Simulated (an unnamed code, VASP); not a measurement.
**CaCdSBr2 (1T-CaBr2 under honeycomb CdS, AA): VASP beside the unnamed code**

Aim: how closely do two programs agree when they are given the same cell, functional and k mesh? Of the first pair: The structure shown is the start of the unnamed-code relaxation below; VASP solves that cell, so the two are compared at the walk's first step.

Main program and level: unnamed code; plane waves, with VASP 6.6.1 beside it; PBE with D3(BJ).

## 1. Starting point

The cell holds 5 atoms: 2 Br, 1 Ca, 1 S and 1 Cd. Cell: a = 4.260 Å, b = 4.260 Å, c = 43.224 Å, α = 90.0°, β = 90.0°, γ = 120.0°. Vacuum lies along c.

## 2. The unnamed code: relaxation, PBE with D3(BJ)

The unnamed code runs on its default PAW (the set named soft_2) files.

The two programs are compared at the cell with which this relaxation starts, whose forces are those of its first step.

The input, input.yaml:

```yaml
crystal:
  lattice:
    - [4.26, 0.0, 0.0]
    - [-2.13, 3.6892682201, 0.0]
    - [0.0, 0.0, 43.2239250411]
  atoms:
    - { symbol: Br, position: [0.6666666667, 0.3333333333, 0.4291604703] }
    - { symbol: Ca, position: [0.0, 0.0, 0.4641402302] }
    - { symbol: Br, position: [0.3333333333, 0.6666666667, 0.4991199902] }
    - { symbol: S, position: [0.6666666667, 0.3333333333, 0.5708395297] }
    - { symbol: Cd, position: [0.3333333333, 0.6666666667, 0.5708395297] }
  periodic: [true, true, false]
kpoints:
  mp_grid: { grid: [12, 12, 1] }
hamiltonian:
  xc: pbe
  dispersion: d3bj
scf:
  occupations: { method: fermi_dirac, width: 0.05 }
  convergence: { dr2_threshold: 1.0e-09 }
relax:
  f_tol: 0.004
  max_steps: 90
  cell: {}
output:
  write_potential: true
  write_density: true
  volumetric_format: npy
```

Started as:

```bash
$ dft run input.yaml --threads 4 --pin off --max-ram 6144MiB --backend cpu --events-out ev --progress --plain --runs-dir out
```

Numbers of over 12 decimals in the logs are rounded to 6 here.

What it wrote:

```text
Warning: relax.cell: scf.convergence.dr2_threshold = 1e-9 eV is looser than the 1.92321777063e-10 eV advised for a relaxation that steers and ends on the stress (1e-10 eV for each atom of the cell: 5, times the square of relax.cell.stress_2d_tol = 0.05 N/m over 16.1 Å (the atoms' height at the walk's start and 5 Å past either face), 3.101e-2 GPa, over a crystal's default 0.05). What an SCF threshold leaves in a stress goes as its square root, and in the free energy as the threshold itself, and one threshold admits the most on a small cell: [figures from the program's tests cut] Set scf.convergence.dr2_threshold to 1.92321777063e-10 eV or tighter. [rest of the remark cut]
Engine: dft, aarch64-unknown-linux-gnu
Pseudopotentials: kind: paw
Pseudopotential: Br, paw, valence charge 7, recommended cutoff 420 eV (normal), Br.paw
Pseudopotential: Ca, paw, valence charge 10, recommended cutoff 420 eV (normal), Ca.paw
Pseudopotential: S, paw, valence charge 6, recommended cutoff 420 eV (normal), S.paw
Pseudopotential: Cd, paw, valence charge 20, recommended cutoff 420 eV (normal), Cd.paw
Functional definition: PBE
  parameter kappa = 0.804
  parameter beta = 0.066725
  exchange = pbe_x(kappa = kappa, mu = beta*pi^2/3)
  correlation = pbe_c(beta = beta)
Crystal: 5 atoms, lattice volume = 679.319 Å³
Basis set: ecut = 420 eV, 13267 PW (Γ), exchange–correlation on 60×60×600 points (8 copies of the dense FFT grid, shifted against one another)
Bands: 30, of which v1, the nominal top of the filled ones, is band 25 counted from 1 (24 counted from 0)
Symmetry: 6 space group operations
Space group: P3m1 (ITA 156), of the structure as read, at distance tolerance 8.8e-5 Å
k-points: 19 of 144 (time reversal used)
Non-local potential: Br, projectors of the file, l = 0: 2, l = 1: 2, l = 2: 2
Non-local potential: Ca, projectors of the file, l = 0: 3, l = 1: 2, l = 2: 2
Non-local potential: S, projectors of the file, l = 0: 2, l = 1: 2, l = 2: 2
Non-local potential: Cd, projectors of the file, l = 0: 3, l = 1: 2, l = 2: 2, l = 3: 1
PAW form: soft (Blöchl's): semilocal exchange-correlation on the pseudo side does not see the compensation charge
PAW one-centre angular grid: Br, 110 points (default); XC on 64 Gauss nodes
PAW one-centre angular grid: Ca, 110 points (default); XC on 64 Gauss nodes
PAW one-centre angular grid: S, 110 points (default); XC on 64 Gauss nodes
PAW one-centre angular grid: Cd, 590 points (default); XC on 64 Gauss nodes
Initial density: superposition of atomic densities (neutral atoms: chi_scale 0, normalization atom), corrected by the library's trained network
Initial wavefunctions: pseudopotential atomic-orbital guess
Functional: x = pbe(κ = 0.804, μ = 0.219515), c = pbe(β = 0.066725)
SCF iter   1: F=—  HF=-16547.691590 eV  |F-HF|=—  |Δ(HF+E_count)|=         —  Δρ=6.48e-4  dr2=1.40e-2  ethr=1.77e-3  ⟨swp⟩=22.7  Hψ=5710  notcnv=0
preconditioner: auto → Resta (q_TF=auto, 1.766 Å⁻¹)  ε∞=1.7  [insulator: Δε(μ)=1.785 eV  Ē_g=9.891 eV  σ=0.050 eV  W_gap=1.00  n_scr=66 (ndim 8)  ℏωp=8.3 eV  f_vac=0.766  D(μ)=0.00/eV (n_scr^D=0)  ε∞_Penn≈1.7  vacuum switching on, ρ_ref=7.1e-3 e/Å³]
SCF iter   2: F=—  HF=-16547.693521 eV  |F-HF|=—  |Δ(HF+E_count)|=   1.93e-3  Δρ=3.83e-4  dr2=1.61e-3  ethr=2.79e-5  ⟨swp⟩=3.2  Hψ=1587  notcnv=0  defer=17
SCF iter   3: F=—  HF=-16547.693415 eV  |F-HF|=—  |Δ(HF+E_count)|=   1.06e-4  Δρ=1.64e-4  dr2=2.57e-4  ethr=3.21e-6  ⟨swp⟩=2.7  Hψ=962  notcnv=0  defer=17
SCF iter   4: F=—  HF=-16547.693607 eV  |F-HF|=—  |Δ(HF+E_count)|=   1.92e-4  Δρ=5.38e-5  dr2=3.07e-5  ethr=5.14e-7  ⟨swp⟩=2.9  Hψ=1041  notcnv=0  defer=17
SCF iter   5: F=—  HF=-16547.693611 eV  |F-HF|=—  |Δ(HF+E_count)|=   3.92e-6  Δρ=1.48e-5  dr2=2.65e-6  ethr=6.14e-8  ⟨swp⟩=3.6  Hψ=1175  notcnv=0  defer=17
SCF iter   6: F=—  HF=-16547.693248 eV  |F-HF|=—  |Δ(HF+E_count)|=   3.63e-4  Δρ=5.71e-6  dr2=7.22e-7  ethr=5.29e-9  ⟨swp⟩=2.7  Hψ=1050  notcnv=0  defer=17
SCF iter   7: F=—  HF=-16547.693248 eV  |F-HF|=—  |Δ(HF+E_count)|=   8.79e-8  Δρ=1.80e-6  dr2=1.84e-8  ethr=1.44e-9  ⟨swp⟩=2.8  Hψ=940  notcnv=0  defer=17
SCF iter   8: F=—  HF=-16547.693248 eV  |F-HF|=—  |Δ(HF+E_count)|=   3.64e-8  Δρ=5.79e-7  dr2=2.78e-9  ethr=3.67e-11  ⟨swp⟩=3.3  Hψ=1313  notcnv=0  defer=17
SCF iter   9: F=-16547.693248 eV  HF=-16547.693248 eV  |F-HF|=2.73e-10  |Δ(HF+E_count)|=   3.32e-9  Δρ=1.88e-7  dr2=2.07e-10  ethr=2.00e-12  ⟨swp⟩=11.3  Hψ=4310  notcnv=0
[...]
SCF iter   2: F=—  HF=-16547.730393 eV  |F-HF|=—  |Δ(HF+E_count)|=   2.42e-5  Δρ=4.43e-5  dr2=1.53e-5  ethr=3.30e-7  ⟨swp⟩=2.9  Hψ=965  notcnv=0
SCF iter   3: F=—  HF=-16547.730364 eV  |F-HF|=—  |Δ(HF+E_count)|=   2.94e-5  Δρ=2.04e-5  dr2=2.25e-6  ethr=3.06e-8  ⟨swp⟩=2.8  Hψ=1029  notcnv=0
SCF iter   4: F=—  HF=-16547.730006 eV  |F-HF|=—  |Δ(HF+E_count)|=   3.58e-4  Δρ=5.15e-6  dr2=1.41e-7  ethr=4.51e-9  ⟨swp⟩=2.7  Hψ=859  notcnv=0
SCF iter   5: F=—  HF=-16547.730006 eV  |F-HF|=—  |Δ(HF+E_count)|=   2.79e-8  Δρ=1.21e-6  dr2=1.90e-8  ethr=2.81e-10  ⟨swp⟩=2.9  Hψ=1025  notcnv=0
SCF iter   6: F=-16547.730006 eV  HF=-16547.730006 eV  |F-HF|=8.73e-11  |Δ(HF+E_count)|=   1.13e-9  Δρ=3.08e-7  dr2=9.10e-10  ethr=2.00e-12  ⟨swp⟩=10.3  Hψ=5101  notcnv=0
SCF 6 converged in 6 iterations: F = -16547.730006 eV  dr2 = 9.10e-10
relax step   6: F+E_penalty+E_count = -16547.73000600 eV  Δ(F+E_penalty+E_count) = -2.902e-5 eV  max|allowed force component| = 1.031e-3 eV/Å  Δτ_max = 0.0057 Å  P = +0.002 N/m  Ω = 670.177 Å³  energy of the carried Pulay correction = +2.285e-4 eV  fix = [c, alpha, beta]  reactions: c +0.000 N/m  (6 SCF iters, accepted)
Initial wavefunctions: pseudopotential atomic-orbital guess (no wavefunctions were taken with the density)
iter 1 solved again at ethr=6.77e-7 eV; its pass at ethr=3.10e-3 eV (dr2=3.39e-4 eV) is discarded
SCF iter   1: F=—  HF=-16547.730140 eV  |F-HF|=—  |Δ(HF+E_count)|=         —  Δρ=9.44e-6  dr2=1.01e-7  ethr=6.77e-7  ⟨swp⟩=5.6  Hψ=7921  notcnv=0
eigensolver tolerance schedule: the retry pair's looser diagonalisation over-reported the residual by 3356.82 of it (diagonalisation noise at 2.75 of the residual, at the tolerance the schedule requests for it); recorded, not acted on — ethr = c·dr2/N_el stays at c = 1.0e-1
preconditioner: auto → Resta (q_TF=auto, 1.770 Å⁻¹)  ε∞=1.7  [insulator: Δε(μ)=1.741 eV  Ē_g=9.868 eV  σ=0.050 eV  W_gap=1.00  n_scr=66 (ndim 8)  ℏωp=8.4 eV  f_vac=0.757  D(μ)=0.00/eV (n_scr^D=0)  ε∞_Penn≈1.7  vacuum switching on, ρ_ref=7.1e-3 e/Å³]
SCF iter   2: F=—  HF=-16547.729767 eV  |F-HF|=—  |Δ(HF+E_count)|=   3.73e-4  Δρ=4.25e-6  dr2=2.50e-8  ethr=2.02e-10  ⟨swp⟩=5.0  Hψ=2026  notcnv=0
SCF iter   3: F=—  HF=-16547.729767 eV  |F-HF|=—  |Δ(HF+E_count)|=   2.67e-8  Δρ=1.33e-6  dr2=2.77e-9  ethr=5.01e-11  ⟨swp⟩=2.2  Hψ=975  notcnv=0
SCF iter   4: F=-16547.729767 eV  HF=-16547.729767 eV  |F-HF|=2.98e-10  |Δ(HF+E_count)|=   2.22e-9  Δρ=2.22e-7  dr2=1.37e-10  ethr=2.00e-12  ⟨swp⟩=18.1  Hψ=5161  notcnv=0
SCF 7 converged in 4 iterations: F = -16547.729767 eV  dr2 = 1.37e-10
relax step   7: F+E_penalty+E_count = -16547.72976718 eV  Δ(F+E_penalty+E_count) = +2.388e-4 eV  max|allowed force component| = 1.035e-3 eV/Å  Δτ_max = 0.0000 Å  P = +0.002 N/m  Ω = 670.177 Å³  fix = [c, alpha, beta]  reactions: c +0.000 N/m  stress off target by 2.38e-3 N/m on what of the cell is left free  SCF on the basis re-selected at this cell (its energy is not comparable with the rows above)  (4 SCF iters)
basis re-selected at this cell: Δ(F+E_penalty+E_count) = +2.388e-4 eV, ΔP = +0.001 N/m vs the last step (what re-selecting the basis moved, of the pressure what is left beyond the Pulay correction that the steps carried, after the strain that the cell walked since its last selection, with what the two solves' SCF thresholds leave and, on support functions, any second-order correction that the steps lacked; it is no m [...]
WARN: The output density's exchange-correlation potential varies sharply where the density is thin. Do not read a vacuum level from v_tot or v_xc, or from such a field of the output density. On a cell that repeats whose density bears no net charge and no dipole along the vacuum's axis use v_es (v_loc + v_h of the components); under efield.dipole_correction with no amplitude use v_es + v_field, which holds any externa [...]
SCF converged after 4 iterations
Free energy (F): -16547.729767 eV
Harris-Foulkes:  -16547.729767 eV  (|F-HF|=2.98e-10)
Internal energy: -16547.729767 eV  (E = F + TS)
E sigma→0 (E₀):  -16547.729767 eV
Fermi energy:    -4.651414 eV
--- Per-component energies (eV) ---
  E_band       = -1270.355921
  E_kinetic    = 1156.830257
  E_local      = -119379.485644  (includes V_loc(G=0)·N_el)
  E_nonlocal   = 265.976349
  E_hartree    = 59003.590683
  E_xc         = -940.791189
  E_vxc        = -688.118137  (∫ρ·V_xc dr)
  E_paw        = -10035.181132  (= ΣΔE_a)
  E_vpaw       = -632.740402  (= ΣTr[D̂ρ^β])
  E_aug_tail   = 0.000009  (compensation charges beyond the density's cutoff)
  E_ewald      = 53382.324997
  E_disp       = -0.994097  (pairwise vdW)
  E_smearing   = -0.000000  (= −TS)
  E_closure    = -0.000000  (closes the sum)
  Σ components = -16547.729767   (vs F -16547.729767, Δ=0.00e0)
--- Forces (eV/Å), atoms counted from 1 ---
  atom   1  Br    -0.00000000    -0.00000000    -0.00011814
  atom   2  Ca     0.00000000     0.00000000     0.00031582
  atom   3  Br     0.00000000     0.00000000    -0.00046370
  atom   4  S     -0.00000000    -0.00000000    -0.00076959
  atom   5  Cd     0.00000000     0.00000000     0.00103465
  max |Σ_I F_I| component: 9.56e-7 eV/Å
--- 2D stress c σ (N/m, compression-positive) ---
        0.002382       0.000000       0.000000
        0.000000       0.002382       0.000000
        0.000000       0.000000       0.000000
  P = ½ c Tr σ = 0.0024 N/m
--- Band table (eV; the first three rows and the last of 19) ---
  k-point 0: bands = [... 21 lower, -7.8633, -6.6281, -5.5533, -5.5533, -3.8121, -2.3562, -2.1006, -2.1006, ... 1 higher]
  k-point 1: bands = [... 21 lower, -7.9009, -6.5846, -5.9932, -5.6607, -3.4030, -2.2415, -2.1010, -2.0266, ... 1 higher]
  k-point 2: bands = [... 21 lower, -8.0006, -6.8207, -6.4364, -5.9373, -2.7242, -2.3571, -1.8279, -1.7270, ... 1 higher]
  k-point 18: bands = [... 21 lower, -8.3657, -8.2509, -8.0155, -5.6930, -1.8105, -1.7356, -1.6426, -0.7459, ... 1 higher]
  the weakly bound empty levels are not read free of the cell's end (no_gap_told)
--- Relaxed structure (6 steps of the walk, 6 accepted, 1 SCFs on fresh bases) ---
  F+E_penalty+E_count = -16547.72976718 eV   max|allowed force component| = 1.035e-3 eV/Å   (the final SCF, on the basis selected at the relaxed cell)
  cell:  # Å, volume = 670.1767 Å³
    - [4.231236, -2.1289648828735853e-18, 0]
    - [-2.115618, 3.664358, 0]
    - [0, 0, 43.2239250411]
  atoms:
    - { symbol: Br, position: [0.666667, 0.333333, 0.424772] }
    - { symbol: Ca, position: [-2.2723633798926165e-18, 0, 0.461114] }
    - { symbol: Br, position: [0.333333, 0.666667, 0.497051] }
    - { symbol: S, position: [0.666667, 0.333333, 0.575847] }
    - { symbol: Cd, position: [0.333333, 0.666667, 0.575316] }
```

Run time: 71 s. Hardware: 4 threads of Arm Neoverse V1, shared host; peak memory 1.1 GiB.

## 3. VASP: single point, PBE with D3(BJ), start cell, pair 1

The same cell, functional, mesh and smearing now go to VASP, with its own data sets.

Lines of VASP's logs that name or quote its potential files are left out.

The input, INCAR:

```
SYSTEM = CaCdSBr2
PREC = Accurate
ENCUT = 400
EDIFF = 1E-06
NELM = 120
ISMEAR = -1
SIGMA = 0.05
LREAL = .FALSE.
ALGO = Normal
GGA = PE
IVDW = 12
NBANDS = 27
LORBIT = 11
LWAVE = .FALSE.
LCHARG = .FALSE.
ISIF = 2
LDIPOL = .TRUE.
IDIPOL = 3
DIPOL = 0.5 0.5 0.507
LVHAR = .TRUE.
LASPH = .TRUE.
GGA_COMPAT = .FALSE.
EFERMI = MIDGAP
NELMDL = -8
KPAR = 2
```

The input, POSCAR:

```
CaCdSBr2
1.0
    4.2600000000      0.0000000000      0.0000000000
   -2.1300000000      3.6892680000      0.0000000000
    0.0000000000      0.0000000000     43.2239250000
Br Ca S Cd
2 1 1 1
Direct
    0.6666666667      0.3333333333      0.4291604707
    0.3333333333      0.6666666667      0.4991199897
    0.0000000000      0.0000000000      0.4641402418
    0.6666666667      0.3333333333      0.5708395293
    0.3333333333      0.6666666667      0.5708395293
```

The input, KPOINTS:

```
Automatic mesh
0
Gamma
12 12 1
0 0 0
```

The projector-augmented-wave data sets are Br, Ca_sv, S and Cd (PBE family, release 64).

Started as:

```bash
$ mpirun -np 2 vasp_std
```

What it wrote:

```text
[banner, memory and clock lines left out]
running    2 mpi-ranks, on    1 nodes
 distrk:  each k-point on    1 cores,    2 groups
 distr:  one band on    1 cores,    1 groups

 POSCAR found type information on POSCAR BrCaS Cd
 POSCAR found :  4 types and       5 ions
 LDA part: xc-table for (Slater+PW92), standard interpolation
 POSCAR, INCAR and KPOINTS ok, starting setup
 FFT: planning ... GRIDC
 FFT: planning ... GRID_SOFT
 FFT: planning ... GRID
 WAVECAR not read
 entering main loop
       N       E                     dE             d eps       ncg     rms          rms(c)
DAV:   1     0.304369697630E+03    0.30437E+03   -0.14108E+04  1314   0.906E+02
DAV:   2     0.253681529883E+02   -0.27900E+03   -0.27439E+03  1459   0.228E+02
DAV:   3    -0.161487482729E+02   -0.41517E+02   -0.41395E+02  1403   0.845E+01
DAV:   4    -0.178398447087E+02   -0.16911E+01   -0.16868E+01  1756   0.164E+01
DAV:   5    -0.178643415040E+02   -0.24497E-01   -0.24480E-01  1500   0.163E+00
DAV:   6    -0.178650213475E+02   -0.67984E-03   -0.67979E-03  1633   0.258E-01
DAV:   7    -0.178650326142E+02   -0.11267E-04   -0.11266E-04  1540   0.355E-02
DAV:   8    -0.178650330921E+02   -0.47788E-06   -0.47778E-06  1566   0.628E-03    0.908E+00
DAV:   9    -0.169786644366E+02    0.88637E+00   -0.24374E+00  1314   0.103E+01    0.668E+00
DAV:  10    -0.169563484138E+02    0.22316E-01   -0.91561E-01  1156   0.444E+00    0.235E+00
DAV:  11    -0.169518029178E+02    0.45455E-02   -0.14260E-01  1135   0.259E+00    0.654E-01
DAV:  12    -0.169529171452E+02   -0.11142E-02   -0.19987E-02  1404   0.120E+00    0.251E-01
DAV:  13    -0.169529678103E+02   -0.50665E-04   -0.24192E-03  1310   0.404E-01    0.132E-01
DAV:  14    -0.169531709773E+02   -0.20317E-03   -0.31250E-04  1460   0.990E-02    0.667E-02
[...]
DAV:  21    -0.169536843568E+02   -0.21163E-04   -0.10387E-06  1030   0.292E-03    0.126E-03
DAV:  22    -0.169537097507E+02   -0.25394E-04   -0.71735E-07   979   0.306E-03    0.139E-03
DAV:  23    -0.169537133498E+02   -0.35991E-05   -0.66721E-08   961   0.123E-03    0.954E-04
DAV:  24    -0.169537228875E+02   -0.95377E-05   -0.12988E-07   910   0.126E-03    0.614E-04
DAV:  25    -0.169537259131E+02   -0.30255E-05   -0.79542E-08   947   0.839E-04    0.708E-04
DAV:  26    -0.169537271959E+02   -0.12828E-05   -0.11350E-08   759   0.469E-04    0.246E-04
DAV:  27    -0.169537282359E+02   -0.10400E-05   -0.12059E-08   746   0.424E-04    0.160E-04
DAV:  28    -0.169537286755E+02   -0.43968E-06   -0.25093E-09   672   0.265E-04
   1 F= -.17982398E+02 E0= -.17982398E+02  d E =-.117965E-08
```

(Continued in part 2 of 2.)

[Lines on the potential files, build, host, timing and source positions are cut from VASP's logs without a mark.]

[Logs are printed without paths, hosts, clocks, repeated set-up lines and the standing remarks that a program may print on its own settings, such as how far it seeks lower states.]

[Hosts, paths, dates, database ids (printed as entryN), source tags and the programs' standing remarks are cut or masked in the printed files.]

[VASP runs that did not converge can be left out without a line of their own.]
